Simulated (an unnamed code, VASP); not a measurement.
# Cross-check of Te2Mo (bilayer of 2H-MoTe2 monolayer) between VASP and the unnamed code

Wanted: the spread between two codes on one cell, functional and k mesh.

Program: the unnamed code. Level of theory: plane waves, with VASP 6.6.1 beside it; band structure at PBE with D3(BJ) and single point at PBE with D3(BJ). Results are calculated unless marked as measured.

## Step 1: The structure

The cell holds 6 atoms: 2 Mo and 4 Te. Cell: a = 3.497 Å, b = 3.497 Å, c = 27.360 Å, α = 90.0°, β = 90.0°, γ = 120.0°. As first built, before any earlier steps moved the atoms: upper sheet turned by 180 degrees, shifted by (0.00, 0.00). Vacuum lies along c.

As a file:

```cif
data_structure
_symmetry_space_group_name_H-M 'P 1'
_symmetry_Int_Tables_number 1
_cell_length_a 3.4973
_cell_length_b 3.4973
_cell_length_c 27.3602
_cell_angle_alpha 90.000
_cell_angle_beta 90.000
_cell_angle_gamma 120.000
_cell_volume 289.82
loop_
_atom_site_label
_atom_site_type_symbol
_atom_site_fract_x
_atom_site_fract_y
_atom_site_fract_z
_atom_site_occupancy
Mo1 Mo 0.33333 0.66667 0.37490 1
Mo2 Mo 0.66667 0.33333 0.62510 1
Te3 Te 0.66667 0.33333 0.30862 1
Te4 Te 0.66667 0.33333 0.44123 1
Te5 Te 0.33333 0.66667 0.55877 1
Te6 Te 0.33333 0.66667 0.69138 1
```

## Step 2: VASP: band structure, PBE with D3(BJ)

The same path points are solved in both programs, so levels can be compared one by one.

Lines of VASP's logs that name or quote its potential files are left out.

File INCAR:

```
SYSTEM = Te2Mo
PREC = Normal
ENCUT = 350
EDIFF = 1E-06
NELM = 120
ISMEAR = 0
SIGMA = 0.03
LREAL = .FALSE.
ALGO = Fast
GGA = PE
IVDW = 12
NBANDS = 24
LASPH = .TRUE.
LORBIT = 11
LWAVE = .FALSE.
LCHARG = .FALSE.
KPAR = 4
IDIPOL = 3
LDIPOL = .TRUE.
DIPOL = 0.5 0.5 0.5
LVHAR = .TRUE.
LVACPOTAV = .TRUE.
NEDOS = 1500
```

File POSCAR:

```
Te2Mo
1.0
    3.4973337266      0.0000000000      0.0000000000
   -1.7486668633      3.0287798527      0.0000000000
    0.0000000000      0.0000000000     27.3602129336
Mo Te
2 4
Direct
    0.3333333300      0.6666666700      0.3748996909
    0.6666666700      0.3333333300      0.6251003091
    0.6666666700      0.3333333300      0.3086163688
    0.6666666700      0.3333333300      0.4412322725
    0.3333333300      0.6666666700      0.5587677275
    0.3333333300      0.6666666700      0.6913836312
```

File KPOINTS:

```
Automatic mesh
0
Gamma
12 12 1
0 0 0
```

File KPOINTS_OPT:

```
Line mode
14
Line-mode
Reciprocal
  0.00000000   0.00000000   0.00000000 GAMMA
  0.50000000   0.00000000   0.00000000 M

  0.50000000   0.00000000   0.00000000 M
  0.33333333   0.33333333   0.00000000 K

  0.33333333   0.33333333   0.00000000 K
  0.00000000   0.00000000   0.00000000 GAMMA
```

Potentials, in the order of the species: Mo and Te (PBE family, release 64).

Command:

```sh
$ mpirun -np 4 vasp_std
```

Numbers of over 12 decimals in the logs are rounded to 6 here.

What it wrote:

```text
[banner, memory and clock lines left out]
running    4 mpi-ranks, on    1 nodes
 distrk:  each k-point on    1 cores,    4 groups
 distr:  one band on    1 cores,    1 groups

 POSCAR found type information on POSCAR MoTe
 POSCAR found :  2 types and       6 ions
 LDA part: xc-table for (Slater+PW92), standard interpolation
 POSCAR, INCAR and KPOINTS ok, starting setup
 FFT: planning ... GRIDC
 FFT: planning ... GRID_SOFT
 FFT: planning ... GRID
 WAVECAR not read
 entering main loop
       N       E                     dE             d eps       ncg     rms          rms(c)
DAV:   1     0.188046578548E+03    0.18805E+03   -0.10476E+04   912   0.849E+02
DAV:   2    -0.198377923212E+02   -0.20788E+03   -0.20225E+03  1368   0.183E+02
DAV:   3    -0.366961017144E+02   -0.16858E+02   -0.16683E+02  1184   0.583E+01
DAV:   4    -0.373323532924E+02   -0.63625E+00   -0.63353E+00  1448   0.124E+01
DAV:   5    -0.373428770408E+02   -0.10524E-01   -0.10519E-01  1272   0.176E+00    0.226E+01
RMM:   6    -0.364007747107E+02    0.94210E+00   -0.43249E+00   944   0.894E+00    0.917E+00
RMM:   7    -0.361746183034E+02    0.22616E+00   -0.24599E+00   941   0.613E+00    0.578E+00
RMM:   8    -0.359756670649E+02    0.19895E+00   -0.88212E-01   933   0.487E+00    0.959E-01
RMM:   9    -0.359848395214E+02   -0.91725E-02   -0.16706E-01  1099   0.189E+00    0.431E-01
RMM:  10    -0.359831781223E+02    0.16614E-02   -0.23427E-02  1231   0.629E-01    0.366E-01
RMM:  11    -0.359822390842E+02    0.93904E-03   -0.94568E-03  1065   0.444E-01    0.267E-01
RMM:  12    -0.359824647912E+02   -0.22571E-03   -0.35965E-03  1160   0.245E-01    0.160E-01
RMM:  13    -0.359820372035E+02    0.42759E-03   -0.76668E-04  1090   0.149E-01    0.568E-02
RMM:  14    -0.359820193617E+02    0.17842E-04   -0.86377E-04  1123   0.120E-01    0.260E-02
[...]
RMM:  19    -0.359822937650E+02   -0.65971E-05   -0.98200E-06  1022   0.144E-02    0.397E-03
RMM:  20    -0.359823081099E+02   -0.14345E-04   -0.86348E-06  1037   0.109E-02    0.479E-03
RMM:  21    -0.359823137653E+02   -0.56555E-05   -0.10996E-06   688   0.606E-03    0.212E-03
RMM:  22    -0.359823169833E+02   -0.32179E-05   -0.91297E-07   694   0.356E-03    0.668E-04
RMM:  23    -0.359823229324E+02   -0.59491E-05   -0.49004E-07   628   0.269E-03    0.110E-03
RMM:  24    -0.359823240989E+02   -0.11665E-05   -0.12153E-07   475   0.189E-03    0.867E-04
RMM:  25    -0.359823255496E+02   -0.14506E-05   -0.68963E-08   324   0.129E-03    0.606E-04
RMM:  26    -0.359823258894E+02   -0.33981E-06   -0.36906E-08   263   0.121E-03
|                                                                             |
|           W    W    AA    RRRRR   N    N  II  N    N   GGGG   !!!           |
|           W    W   A  A   R    R  NN   N  II  NN   N  G    G  !!!           |
|           W    W  A    A  R    R  N N  N  II  N N  N  G       !!!           |
|           W WW W  AAAAAA  RRRRR   N  N N  II  N  N N  G  GGG   !            |
|           WW  WW  A    A  R   R   N   NN  II  N   NN  G    G                |
|           W    W  A    A  R    R  N    N  II  N    N   GGGG   !!!           |
|                                                                             |
|     Did not find any points to average over, which means that no vacuum     |
|     field-free region was found. Please increase the size of  your cell     |
|     in the dimension of the dipole correction to obtain accurate            |
|     workfunction values.                                                    |
|                                                                             |

   1 F= -.38839638E+02 E0= -.38839638E+02  d E =-.107709E-10
 Start KPOINTS_OPT (optional k-point list driver)
k-point batch [1-19\42]
       N       E                     dE             ncg
DAV:   1     0.199484826472E+04   -0.93755E+04      912
DAV:   2    -0.179905522892E+04   -0.37939E+04     1360
DAV:   3    -0.213778697919E+04   -0.33873E+03     1200
DAV:   4    -0.215078898406E+04   -0.13002E+02     1448
DAV:   5    -0.215101816373E+04   -0.22918E+00     1264
DAV:   6    -0.215102554503E+04   -0.73813E-02     1464
DAV:   7    -0.215102572003E+04   -0.17501E-03     1288
DAV:   8    -0.215102572633E+04   -0.62977E-05     1128
DAV:   9    -0.215102572667E+04   -0.33603E-06      840
[...]
k-point batch [39-42\42]
       N       E                     dE             ncg
DAV:   1     0.133410471721E+05    0.28678E+03      192
DAV:   2     0.125763495255E+05   -0.76470E+03      288
DAV:   3     0.125007506627E+05   -0.75599E+02      248
DAV:   4     0.124974398117E+05   -0.33109E+01      304
DAV:   5     0.124973627744E+05   -0.77037E-01      280
DAV:   6     0.124973598121E+05   -0.29622E-02      320
DAV:   7     0.124973597302E+05   -0.81916E-04      272
DAV:   8     0.124973597268E+05   -0.34406E-05      288
DAV:   9     0.124973597267E+05   -0.10385E-06      168
```

From OUTCAR (step 2):

```text
ion  position               nearest neighbor table
   1  0.333  0.667  0.375-   3 2.71   3 2.71   3 2.71   4 2.71   4 2.71   4 2.71
   2  0.667  0.333  0.625-   6 2.71   6 2.71   6 2.71   5 2.71   5 2.71   5 2.71
   3  0.667  0.333  0.309-   1 2.71   1 2.71   1 2.71   4 3.63
   4  0.667  0.333  0.441-   1 2.71   1 2.71   1 2.71   3 3.63
   5  0.333  0.667  0.559-   2 2.71   2 2.71   2 2.71   6 3.63
   6  0.333  0.667  0.691-   2 2.71   2 2.71   2 2.71   5 3.63

  LATTYP: Found a hexagonal cell.
 ALAT       =     3.4973337266
 C/A-ratio  =     7.8231633217

 Subroutine GETGRP returns: Found 12 space group operations
 (whereof 12 operations were pure point group operations)

The static configuration has the point symmetry D_3d.

 Found     19 irreducible k-points:

   k-points           NKPTS =     19   k-points in BZ     NKDIM =     19   number of bands    NBANDS=     24

   dimension x,y,z NGX =    16 NGY =   16 NGZ =  126
   dimension x,y,z NGXF=    32 NGYF=   32 NGZF=  252

   ENCUT  =  350.0 eV  25.72 Ry    5.07 a.u.   5.33  5.33 41.74*2*pi/ulx,y,z

   NELECT =      36.0000    total number of electrons

 k-points in reciprocal lattice and weights: Automatic mesh
   0.00000000  0.00000000  0.00000000       0.007
   0.08333333  0.00000000  0.00000000       0.042
   0.16666667  0.00000000  0.00000000       0.042
   0.25000000  0.00000000  0.00000000       0.042
   0.33333333  0.00000000  0.00000000       0.042
   0.41666667  0.00000000  0.00000000       0.042
   0.50000000  0.00000000  0.00000000       0.021
   0.08333333  0.08333333  0.00000000       0.042
   0.16666667  0.08333333  0.00000000       0.083
[...]
0.33333333  0.25000000  0.00000000       0.083
   0.33333333  0.33333333  0.00000000       0.014

 dipolmoment           0.000000      0.000000      0.000000 electrons x Angstroem

 average (electrostatic) potential at core
       1 -42.0103       2 -42.0103       3 -92.9882       4 -93.0133       5 -93.0133
       6 -92.9882

 E-fermi :   1.4612

 k-point     1 :       0.0000    0.0000    0.0000
  band No.  band energies     occupation
    ...
     14       0.3255      2.00000
     15       0.3491      2.00000
     16       0.3491      2.00000
     17       0.4419      2.00000
     18       1.3405      2.00000
     19       4.3225      0.00000
     20       4.3228      0.00000
     21       4.4450      0.00000
     22       4.4475      0.00000
     23       4.6144      0.00000
    ...

 k-point     2 :       0.0833    0.0000    0.0000
  band No.  band energies     occupation
    ...
     14       0.2213      2.00000
     15       0.2995      2.00000
     16       0.4444      2.00000
     17       0.4983      2.00000
     18       1.3014      2.00000
     19       3.9288      0.00000
     20       4.0189      0.00000
     21       4.0964      0.00000
     22       4.1817      0.00000
     23       4.2606      0.00000
    ...

 k-point     3 :       0.1667    0.0000    0.0000
  band No.  band energies     occupation
    ...
     14      -0.0891      2.00000
     15       0.1451      2.00000
     16       0.4209      2.00000
     17       0.4698      2.00000
     18       0.9656      2.00000
     19       3.1833      0.00000
     20       3.2980      0.00000
     21       3.4455      0.00000
     22       3.6052      0.00000
     23       3.8074      0.00000
    ...

 Edisp (eV)   -2.85731

  Total      -0.16556    -0.16556    -0.14180     0.00000    -0.00000     0.00000
  in kB      -0.91525    -0.91525    -0.78393     0.00000    -0.00000     0.00000
  external pressure =       -0.87 kB  Pullay stress =        0.00 kB

  energy-cutoff  :      350.00
  volume of cell :      289.82
      direct lattice vectors                 reciprocal lattice vectors
     3.497333727  0.000000000  0.000000000     0.285932107  0.165082979  0.000000000
    -1.748666863  3.028779853  0.000000000     0.000000000  0.330165957  0.000000000
     0.000000000  0.000000000 27.360212934     0.000000000  0.000000000  0.036549423

 POSITION                                       TOTAL-FORCE (eV/Angst)
 -----------------------------------------------------------------------------------
     -0.00000      2.01919     10.25734         0.000000     -0.000000     -0.007154
      1.74867      1.00959     17.10288        -0.000000      0.000000      0.007154
      1.74867      1.00959      8.44381        -0.000000      0.000000      0.003647
      1.74867      1.00959     12.07221        -0.000000      0.000000      0.004849
     -0.00000      2.01919     15.28800         0.000000      0.000000     -0.004849
     -0.00000      2.01919     18.91640         0.000000      0.000000     -0.003647
 -----------------------------------------------------------------------------------
    total drift:                                0.000000     -0.000000     -0.000000

  FREE ENERGIE OF THE ION-ELECTRON SYSTEM (eV)
  ---------------------------------------------------
  free  energy   TOTEN  =       -38.8396375484 eV

  energy  without entropy=      -38.8396375484  energy(sigma->0) =      -38.83963755

 vacuum level on the upper side and lower side of the slab         6.012         6.012

 total charge
# of ion       s       p       d       tot
------------------------------------------
    1        0.362   0.444   4.394   5.200
    2        0.362   0.444   4.394   5.200
    3        1.385   1.982   0.062   3.429
    4        1.388   1.976   0.066   3.429
    5        1.388   1.976   0.066   3.429
    6        1.385   1.982   0.062   3.429
--------------------------------------------------
tot          6.268   8.803   9.045  24.115

[... 3 further parts left out ...]
```

This run has no spin polarisation, although Mo can carry a moment. The data set Mo keeps the semicore shell frozen, which is cheaper and a little less accurate.

(Part 1 of 2 ends here.)

[Lines on the potential files, build, host, timing and source positions are cut from VASP's logs without a mark.]

[Logs are printed without paths, hosts, clocks, repeated set-up lines and the standing remarks that a program may print on its own settings, such as how far it seeks lower states.]

[Hosts, paths, dates, database ids (printed as entryN), source tags and the programs' standing remarks are cut or masked in the printed files.]
